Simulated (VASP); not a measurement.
Level of theory: PBE GGA, VASP's PBE PAW potentials (set 64) (plane waves; VASP 6.6.1).

The input files of a VASP run:

### INCAR
```
! general
SYSTEM   =  BN
PREC     =  Normal
ENCUT    =  500
LREAL    =  .FALSE.
LASPH    =  .TRUE.
NBANDS   =  302

! electronic loop
EDIFF    =  1E-8
NELM     =  1
ALGO     =  Exact

! smearing
ISMEAR   =  0
SIGMA    =  0.01

! functional
GGA      =  PE   ! PBE

! output
LWAVE    =  .TRUE.
LCHARG   =  .FALSE.

! other
LOPTICS  =  .TRUE.
```

File POSCAR:
```
BN
1
    0.0000000000     1.7830710000     1.7830710000
    1.7830710000     0.0000000000     1.7830710000
    1.7830710000     1.7830710000     0.0000000000
B N
1 1
Direct
  0.0000000000   0.0000000000   0.0000000000
  0.2500000000   0.2500000000   0.2500000000
```

File KPOINTS:
```
Automatic
0
Gamma
 6 6 6
0 0 0
```

POTCAR, in this order: B_GW N_GW_new (PBE.64 set). Program: vasp_std. Read from the step before: WAVECAR.

Output

File OUTCAR:
```
 ion  position               nearest neighbor table
   1  0.000  0.000  0.000-   2 1.54   2 1.54   2 1.54   2 1.54
   2  0.250  0.250  0.250-   1 1.54   1 1.54   1 1.54   1 1.54
  LATTYP: Found a face centered cubic cell.
 ALAT       =     3.5661420000
 Subroutine PRICEL returns:
 Original cell was already a primitive cell.
 Subroutine GETGRP returns: Found 24 space group operations
The static configuration has the point symmetry T_d .
The dynamic configuration has the point symmetry T_d .
 Subroutine INISYM returns: Found 24 space group operations
 Subroutine IBZKPT returns following result:
 Found     16 irreducible k-points:

 Following reciprocal coordinates:
            Coordinates               Weight
  0.000000  0.000000  0.000000      1.000000
  0.166667  0.000000  0.000000      8.000000
  0.333333  0.000000  0.000000      8.000000
  0.500000  0.000000  0.000000      4.000000
  0.166667  0.166667  0.000000      6.000000
  0.333333  0.166667  0.000000     24.000000
  0.500000  0.166667  0.000000     24.000000
 -0.333333  0.166667  0.000000     24.000000
 -0.166667  0.166667  0.000000     12.000000
  0.333333  0.333333  0.000000      6.000000
  0.500000  0.333333  0.000000     24.000000
 -0.333333  0.333333  0.000000     12.000000
  0.500000  0.500000  0.000000      3.000000
  0.500000  0.333333  0.166667     24.000000
 -0.333333  0.333333  0.166667     24.000000
 -0.333333  0.500000  0.166667     12.000000
   k-points           NKPTS =     16   k-points in BZ     NKDIM =     16   number of bands    NBANDS=    302
   number of dos      NEDOS =    301   number of ions     NIONS =      2
   total plane-waves  NPLWV =   2744
   dimension x,y,z NGX =    14 NGY =   14 NGZ =   14
   dimension x,y,z NGXF=    28 NGYF=   28 NGZF=   28
   ions per type =               1   1
   PREC   = normal    normal or accurate (medium, high low for compatibility)
   ISTART =      1    job   : 0-new  1-cont  2-samecut
   ICHARG =      0    charge: 1-file 2-atom 10-const
   ISPIN  =      1    spin polarized calculation?
   LNONCOLLINEAR =      F non collinear calculations
   LSORBIT =      F    spin-orbit coupling
   INIWAV =      1    electr: 0-lowe 1-rand  2-diag
   ENCUT  =  500.0 eV  36.75 Ry    6.06 a.u.   4.60  4.60  4.60*2*pi/ulx,y,z
   NELM   =      1;   NELMIN=  2; NELMDL=  0     # of ELM steps
   EDIFF  = 0.1E-07   stopping-criterion for ELM
   LREAL  =      F    real-space projection
   NLSPLINE    = F    spline interpolate recip. space projectors
   LMAXMIX     =    2 max onsite mixed and CHGCAR
   VOSKOWN=      0    Vosko Wilk Nusair interpolation
   EDIFFG = 0.1E-06   stopping-criterion for IOM
   NSW    =      0    number of steps for IOM
   NBLOCK =      1;   KBLOCK =      1    inner block; outer block
   IBRION =     -1    ionic relax: 0-MD 1-quasi-New 2-CG
   NFREE  =      0    steps in history (QN), initial steepest desc. (CG)
   ISIF   =      2    stress and relaxation
   ISYM   =      2    0-nonsym 1-usesym 2-fastsym
   TEIN   =    0.0    initial temperature
   TEBEG  =    0.0;   TEEND  =   0.0 temperature during run
   SMASS  =  -3.00    Nose mass-parameter (am)
   PSTRESS=    0.0 pullay stress
   NELECT =       8.0000    total number of electrons
   EFERMI =   0.00;   METHOD = LEGACY
   ISMEAR =     0;   SIGMA  =   0.01  broadening in eV -4-tet -1-fermi 0-gaus
   IALGO  =     90    algorithm
   LDIAG  =      T    sub-space diagonalisation (order eigenvalues)
   IMIX   =      4    mixing-type and parameters
     AMIX     =   0.40;   BMIX     =  1.00
     AMIX_MAG =   1.60;   BMIX_MAG =  1.00
     AMIN     =   0.10
   GGA     = PE    functional components
   VOSKOWN =     0    Vosko Wilk Nusair interpolation
   LHFCALC =     F    Hartree Fock is set to
...
```

### OSZICAR
```
       N       E                     dE             d eps       ncg     rms          rms(c)
DIA:   1    -0.174174768884E+02   -0.17417E+02    0.00000E+00     0   0.000E+00
   1 F= -.17417477E+02 E0= -.17417477E+02  d E =0.000000E+00
 imaginary and real dielectric function
```

### OUTCAR
```


 plasma frequency squared (from intraband transitions) (eV^2)
  --------------------------------------------------------------------------------------
       0.000       0.000       0.000
       0.000       0.000       0.000
       0.000       0.000       0.000

 plasma frequency squared (from interband transitions, int dw w eps(2)(w)) (eV^2)
  --------------------------------------------------------------------------------------
    1002.533       0.000      -0.000      -0.000      -0.000      -0.000
      -0.000       0.000    1002.533       0.000      -0.000      -0.000
      -0.000       0.000      -0.000       0.000    1002.533       0.000
```
(Selected blocks of OUTCAR.)

OUTCAR:
```
 val. band max:        9.2688300114   @ k =   0.0000   0.0000   0.0000

 cond. band min:      13.7684205068   @ k =   0.5000   0.5000   0.0000



 k-point     1 :       0.0000    0.0000    0.0000
  band No.  band energies     occupation
      1     -11.4371      2.00000
      2       9.2685      2.00000
      3       9.2688      2.00000
      4       9.2688      2.00000
      5      18.2798      0.00000
      6      18.2799      0.00000
      7      18.2799      0.00000
      8      20.2927      0.00000
      9      34.8003      0.00000
     10      37.5331      0.00000
     11      37.5331      0.00000
     12      38.1713      0.00000
     13      38.1713      0.00000
     14      38.1713      0.00000
     15      45.8267      0.00000
     16      57.6714      0.00000
     17      57.6716      0.00000
     18      57.6716      0.00000
     19      78.6398      0.00000
     20      78.6398      0.00000
     21      78.6398      0.00000
     22      82.8803      0.00000
     23      82.8803      0.00000
     24      85.3181      0.00000
     25      85.3181      0.00000
     26      85.3181      0.00000
     27      90.5416      0.00000
     28      90.5418      0.00000
     29      90.5418      0.00000
     30      97.6610      0.00000
     31     110.1432      0.00000
     32     110.1432      0.00000
     33     110.1433      0.00000
     34     113.9540      0.00000
     35     113.9540      0.00000
     36     115.9102      0.00000
     37     115.9102      0.00000
     38     115.9102      0.00000
     39     118.5357      0.00000
     40     118.5357      0.00000
     41     120.2330      0.00000
     42     120.2331      0.00000
     43     120.2331      0.00000
     44     121.2341      0.00000
     45     121.2341      0.00000
     46     121.2342      0.00000
     47     122.4136      0.00000
     48     122.4136      0.00000
     49     122.4136      0.00000
     50     122.5059      0.00000
     51     130.2720      0.00000
     52     131.7189      0.00000
...
```

The density is held fixed in this step, at that of the orbitals read from the step before.

The compound is BN in the zinc blende structure. This cell is one point of a volume scan, at 0.96 of the reference volume. The k-mesh is coarse (spacing up to 0.51 per Å, 2π included), so the numbers may not be converged in it.
